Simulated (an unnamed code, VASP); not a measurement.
# Cross-check of SiW20 (S3(111) boundary in bcc W with Si (substitutional)) between VASP and the unnamed code, part 3 of 3

Aim: how closely do two programs agree when they are given the same cell, functional and k mesh? Of the first pair: The structure shown is the start of the unnamed-code relaxation below; VASP solves that cell, so the two are compared at the walk's first step.

VASP 6.6.1 and the unnamed code.

So far. Step 4 (Comparison): The forces differ by 64 meV/Å r.m.s., which is 9.8 % of the r.m.s. force of 0.647 eV/Å (both taken over all components). Step 6 (unnamed code: relaxation, PBE): This is the run of step 2 again, met here at its other cell.

## (7) VASP: single point, PBE, relaxed atoms in a fixed cell, pair 2

Level of this step: PBE; plane waves and PAW (W, Si) (VASP).

The same cell, functional, mesh and smearing now go to VASP, with its own data sets.

The input, INCAR:

```
SYSTEM = SiW20
PREC = Accurate
ENCUT = 520
EDIFF = 1E-06
NELM = 120
ISMEAR = -1
SIGMA = 0.1
LREAL = .FALSE.
ALGO = Normal
GGA = PE
NBANDS = 83
LASPH = .TRUE.
LORBIT = 11
LWAVE = .FALSE.
LCHARG = .FALSE.
ISIF = 2
GGA_COMPAT = .FALSE.
KPAR = 4
```

The input, POSCAR:

```
SiW20
1.0
    4.4757030822      0.0000000000      0.0000000000
   -2.2378515411      3.8760725690      0.0000000000
    0.0000000000      0.0000000000     30.1855803860
W Si
20 1
Direct
    0.0000000000      0.0000000000      0.1656420031
    0.3333333333      0.6666666667      0.1959080790
    0.6666666667      0.3333333333      0.2261741548
    0.0000000000      0.0000000000      0.2564402307
    0.3333333333      0.6666666667      0.2866104935
    0.6666666667      0.3333333333      0.3188751038
    0.0000000000      0.0000000000      0.3460088532
    0.3333333333      0.6666666667      0.3806957300
    0.6666666667      0.3333333333      0.4124810738
    0.3333333333      0.6666666667      0.4714209889
    0.0000000000      0.0000000000      0.5058326192
    0.6666666667      0.3333333333      0.5326567453
    0.3333333333      0.6666666667      0.5631926999
    0.0000000000      0.0000000000      0.5952619353
    0.6666666667      0.3333333333      0.6251948952
    0.3333333333      0.6666666667      0.6563024271
    0.0000000000      0.0000000000      0.6860101238
    0.6666666667      0.3333333333      0.7212708383
    0.3333333333      0.6666666667      0.7452041721
    0.0000000000      0.0000000000      0.7694855960
    0.0000000000      0.0000000000      0.4267970899
```

The input, KPOINTS:

```
Automatic mesh
0
Gamma
6 6 1
0 0 0
```

PAW data sets: W and Si (PBE family, release 64).

The run is started by

```console
> mpirun -np 4 vasp_std
```

Output:

```text
[banner, memory and clock lines left out]
running    4 mpi-ranks, on    1 nodes
[...]
[... a notice as in an earlier step ...]

 LDA part: xc-table for (Slater+PW92), standard interpolation
 POSCAR, INCAR and KPOINTS ok, starting setup
[...]
entering main loop
       N       E                     dE             d eps       ncg     rms          rms(c)
DAV:   1     0.551928941401E+03    0.55193E+03   -0.50936E+04  1162   0.127E+03
DAV:   2    -0.189656487386E+03   -0.74159E+03   -0.68621E+03  1456   0.306E+02
DAV:   3    -0.268186844537E+03   -0.78530E+02   -0.75145E+02  1676   0.799E+01
DAV:   4    -0.272604004783E+03   -0.44172E+01   -0.43346E+01  1764   0.175E+01
[...]
DAV:  38    -0.256259935213E+03   -0.19858E-04   -0.15040E-05  1484   0.893E-03    0.822E-03
DAV:  39    -0.256259937759E+03   -0.25456E-05   -0.52562E-06  1372   0.625E-03    0.634E-03
DAV:  40    -0.256259938584E+03   -0.82476E-06   -0.12063E-06   900   0.356E-03
   1 F= -.25625994E+03 E0= -.25601869E+03  d E =-.482498E+00
```

From OUTCAR (step 7):

```text
  Total      -13.4189236    -13.4189236    -11.5587473     -0.0000000     -0.0000000      0.0000000
  in kB      -41.0558988    -41.0558988    -35.3645923     -0.0000000     -0.0000000      0.0000000
  external PRESSURE =     -39.1587966 kB  Pullay stress =       0.0000000 kB

 POSITION                                       TOTAL-FORCE (eV/Angst)
 -----------------------------------------------------------------------------------
      0.00000      0.00000      5.00000         0.000000      0.000000      2.569971
     -0.00000      2.58405      5.91360        -0.000000      0.000000      0.152631
      2.23785      1.29202      6.82720         0.000000      0.000000     -1.286460
      0.00000      0.00000      7.74080         0.000000      0.000000     -1.023028
     -0.00000      2.58405      8.65150         0.000000     -0.000000     -0.051442
      2.23785      1.29202      9.62543        -0.000000      0.000000     -0.014993
      0.00000      0.00000     10.44448         0.000000      0.000000     -0.112451
     -0.00000      2.58405     11.49152         0.000000     -0.000000      0.048042
      2.23785      1.29202     12.45098         0.000000      0.000000     -0.133298
     -0.00000      2.58405     14.23012         0.000000     -0.000000      0.058008
      0.00000      0.00000     15.26885         0.000000      0.000000      0.134636
      2.23785      1.29202     16.07855        -0.000000      0.000000      0.066376
     -0.00000      2.58405     17.00030        -0.000000     -0.000000     -0.024355
      0.00000      0.00000     17.96833        -0.000000      0.000000     -0.022426
[...]
-----------------------------------------------------------------------------------
    total drift:                                0.000000     -0.000000     -0.000188

  FREE ENERGIE OF THE ION-ELECTRON SYSTEM (eV)
  ---------------------------------------------------
  free  energy   TOTEN  =      -256.2599385836 eV

  energy  without entropy=     -255.7774405589  energy(sigma->0) =     -256.01868957

[... 2 parts as in an earlier step ...]

[... 1 further part left out ...]
[key lines of the parts left out:]
E-fermi :   3.5042
```

## (8) Comparison

What differs besides the data sets and the points named for the pairs above, as far as they apply: the data sets hold 284 valence electrons in the unnamed code (on its PAW soft_1 files) and 124 in VASP. Total energies have different zeros and are not compared.

Forces on 7 of the 21 atoms, those with the largest forces and the largest differences (eV/Å; atoms numbered as in POSCAR):

```
atom       unnamed x, y, z          VASP x, y, z
  W1   0.000, 0.000, 2.338   0.000, 0.000, 2.570
  W2   0.000, 0.000, 0.038   0.000, 0.000, 0.153
  W3  0.000, 0.000, -1.364  0.000, 0.000, -1.286
  W4  0.000, 0.000, -1.007  0.000, 0.000, -1.023
 W17  0.000, 0.000, -0.002   0.000, 0.000, 0.200
 W19  0.000, 0.000, -0.001  0.000, 0.000, -0.138
 W20   0.000, 0.000, 0.001  0.000, 0.000, -0.404
```

The forces differ by 76 meV/Å r.m.s., which is 19.4 % of the r.m.s. force of 0.391 eV/Å (both taken over all components).

## (9) Outcome

| Item | Value |
| --- | --- |
| r.m.s. force difference (single point, PBE, start cell, pair 1) | 9.8 % of the r.m.s. force |
| r.m.s. force difference (single point, PBE, relaxed atoms in a fixed cell, pair 2) | 19 % of the r.m.s. force |

The r.m.s. force difference is 19 % of the r.m.s. force (single point, PBE, relaxed atoms in a fixed cell, pair 2), beyond the 3 % picked in this series as the mark of a large difference. The data sets hold unlike numbers of valence electrons (284 in the unnamed code and 124 in VASP), so part of the differences may come from the potentials. Single point, PBE, start cell, pair 1, VASP with the data sets W_sv and Si and a cutoff of 400 eV: r.m.s. force difference goes from 64 to 8.8 meV/Å. What causes the difference of the single point, PBE, relaxed atoms in a fixed cell, pair 2 pair stays open here. How closely two codes agree says nothing of how well the functional describes the real material.

[Lines on the potential files, build, host, timing and source positions are cut from VASP's logs without a mark.]

[Logs are printed without paths, hosts, clocks, repeated set-up lines and the standing remarks that a program may print on its own settings, such as how far it seeks lower states.]

[Hosts, paths, dates, database ids (printed as entryN), source tags and the programs' standing remarks are cut or masked in the printed files.]

[VASP runs that did not converge can be left out without a line of their own.]
